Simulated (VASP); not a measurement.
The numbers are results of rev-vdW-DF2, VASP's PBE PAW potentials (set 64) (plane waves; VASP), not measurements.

The input files of a VASP run:

POSCAR:
```
Be
3.5566730
  0.3190421105  -0.5525970973   0.0000000000
  0.3190421105   0.5525970973   0.0000000000
  0.0000000000   0.0000000000   1.0000000983
Be
2
Cartesian
  0.3190421105   0.1841994008   0.2500000246
  0.3190421105  -0.1841994008   0.7500000737
```

**INCAR**
```
SYSTEM  =  Be
PREC  =  Accurate; ENCUT  =  520; LREAL  =  .FALSE.
LASPH  =  .TRUE.; ICHARG  =  11
EDIFF  =  1E-7; NELM  =  100; ALGO  =  Normal
ISMEAR  =  0; SIGMA  =  0.05
GGA  =  MK; LUSE_VDW  =  .TRUE.; AGGAC  =  0.0
PARAM1  =  0.1234568; PARAM2  =  0.7114; ZAB_VDW  =  -1.8867
LWAVE  =  .FALSE.; LCHARG  =  .FALSE.; LORBIT  =  11
```

KPOINTS:
```
k-points along high-symmetry lines
10
Line-mode
Reciprocal
  0.000000   0.000000   0.000000 ! GAMMA
  0.000000   0.500000   0.000000 ! M

  0.000000   0.500000   0.000000 ! M
 -0.333333   0.666667   0.000000 ! K

 -0.333333   0.666667   0.000000 ! K
  0.000000   0.000000   0.000000 ! GAMMA

  0.000000   0.000000   0.000000 ! GAMMA
  0.000000   0.000000   0.500000 ! A

  0.000000   0.000000   0.500000 ! A
  0.000000   0.500000   0.500000 ! L

  0.000000   0.500000   0.500000 ! L
 -0.333333   0.666667   0.500000 ! H

 -0.333333   0.666667   0.500000 ! H
  0.000000   0.000000   0.500000 ! A

  0.000000   0.500000   0.500000 ! L
  0.000000   0.500000   0.000000 ! M

 -0.333333   0.666667   0.500000 ! H
 -0.333333   0.666667   0.000000 ! K
```

POTCAR, in this order: Be (PBE.64 set). Program: vasp_std. Read from the step before: CHGCAR.

Output

File OSZICAR:
```
       N       E                     dE             d eps       ncg     rms          rms(c)
DAV:   1    -0.120939742589E+01   -0.12094E+01   -0.17663E+03  1080   0.535E+02
DAV:   2    -0.586724190994E+01   -0.46578E+01   -0.44502E+01  1650   0.617E+01
DAV:   3    -0.590142018341E+01   -0.34178E-01   -0.31291E-01  1398   0.453E+00
DAV:   4    -0.590148291684E+01   -0.62733E-04   -0.62733E-04  1584   0.159E-01
DAV:   5    -0.590148320823E+01   -0.29139E-06   -0.29108E-06  1362   0.431E-03
DAV:   6    -0.590148321080E+01   -0.25688E-08   -0.24072E-08  1446   0.325E-04
   1 F= -.59014832E+01 E0= -.59000085E+01  d E =-.294942E-02
```

### OUTCAR
```
 val. band max:        5.9461735960   @ k =  -0.3333   0.6667   0.0000

 cond. band min:       6.1961467560   @ k =   0.0000   0.3889   0.0000



 k-point     1 :       0.0000    0.0000    0.0000
  band No.  band energies     occupation
      1      -4.3018      2.00000
      2       2.6079      2.00000
      3       8.2083      0.00000
      4      22.7721      0.00000
      5      22.7721      0.00000
      6      25.6590      0.00000

 k-point     2 :       0.0000    0.0556    0.0000
  band No.  band energies     occupation
      1      -4.2137      2.00000
      2       2.7234      2.00000
      3       8.2329      0.00000
      4      22.0537      0.00000
      5      22.2271      0.00000
      6      25.6691      0.00000

 k-point     3 :       0.0000    0.1111    0.0000
  band No.  band energies     occupation
      1      -3.9493      2.00000
      2       3.0696      2.00000
      3       8.3005      0.00000
      4      20.2951      0.00000
      5      21.1281      0.00000
      6      25.6225      0.00000

 k-point     4 :       0.0000    0.1667    0.0000
  band No.  band energies     occupation
      1      -3.5083      2.00000
      2       3.6453      2.00000
      3       8.3855      0.00000
      4      18.1271      0.00000
      5      19.9590      0.00000
      6      25.3426      0.00000

 k-point     5 :       0.0000    0.2222    0.0000
  band No.  band energies     occupation
      1      -2.8907      2.00000
      2       4.4481      2.00000
      3       8.4136      0.00000
      4      15.9981      0.00000
      5      18.8830      0.00000
      6      23.9469      0.00000

 k-point     6 :       0.0000    0.2778    0.0000
  band No.  band energies     occupation
      1      -2.0978      2.00000
      2       5.4732      2.00000
      3       8.2007      0.00000
      4      14.2796      0.00000
      5      17.9635      0.00000
      6      21.6037      0.00000

...
```

The density is held fixed in this step, so its total energy and stress have no physical meaning.

Be is a metal: the "val. band max" and "cond. band min" printed are only the levels on either side of the filling among the k-points sampled along the lines, and the space between them isn't a band gap. The occupations come from spreading the electrons over these line points alone, so they don't give the metal's true Fermi level, which needs a regular mesh over the whole zone.

The crystal is Be in the hcp structure. It was relaxed first.
